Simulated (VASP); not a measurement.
A convergence study with VASP on Au (fcc): a few settings are varied, all else stays as given below, so the limit is that of these other settings. The cell's lengths are 1 % over those of the tabulated start, so it is off equilibrium.

```
CELL_PARAMETERS angstrom
      0.00000     2.06040     2.06040
      2.06040     0.00000     2.06040
      2.06040     2.06040     0.00000
ATOMIC_POSITIONS crystal
  Au 0.00000 0.00000 0.00000
```

Method: PBE GGA, VASP's PBE PAW potentials (set 64) (plane waves; VASP 6.6.1). The last row used: LREAL = Auto, 600 eV cut-off, 13×13×13 Γ-centred mesh, first-order Methfessel-Paxton smearing of 0.10 eV, potentials Au.

| setting | E (eV/atom) | pressure (GPa) | plane waves |
|---|---|---|---|
| ENCUT = 300, LREAL = .FALSE., PREC = Normal | -3.2223 | 2.82 | 214 |
| ENCUT = 400, LREAL = .FALSE., PREC = Normal | -3.2167 | 3.51 | 331 |
| ENCUT = 500, LREAL = .FALSE., PREC = Normal | -3.2168 | 3.48 | 459 |
| ENCUT = 600, LREAL = .FALSE., PREC = Normal | -3.2167 | 3.55 | 594 |
| ENCUT = 500, LREAL = .FALSE., PREC = Accurate | -3.2168 | 3.48 | 459 |
| ENCUT = 600, LREAL = .FALSE., PREC = Accurate | -3.2167 | 3.55 | 594 |
| ENCUT = 300, LREAL = Auto, PREC = Normal | [?] | [?] | 214 |
| ENCUT = 400, LREAL = Auto, PREC = Normal | -3.2168 | 3.43 | 331 |
| ENCUT = 500, LREAL = Auto, PREC = Normal | -3.2164 | 2.97 | 459 |
| ENCUT = 600, LREAL = Auto, PREC = Normal | -3.2173 | 3.89 | 594 |
| ENCUT = 300, LREAL = Auto, PREC = Accurate | -3.2231 | 2.95 | 214 |
| ENCUT = 400, LREAL = Auto, PREC = Accurate | -3.2172 | 3.50 | 331 |
| ENCUT = 500, LREAL = Auto, PREC = Accurate | -3.2173 | 3.48 | 459 |
| ENCUT = 600, LREAL = Auto, PREC = Accurate | -3.2169 | 3.56 | 594 |

### Question
Fill in the missing entries.

### Answer

- ENCUT = 300, LREAL = Auto, PREC = Normal, E (eV/atom): -3.2209
- ENCUT = 300, LREAL = Auto, PREC = Normal, pressure (GPa): 2.79

Left out are rungs that failed or repeat a setting and relaxations that didn't move; long series are thinned to 24 rows.

The compound is Au in the fcc structure. The cell was not relaxed at this level.
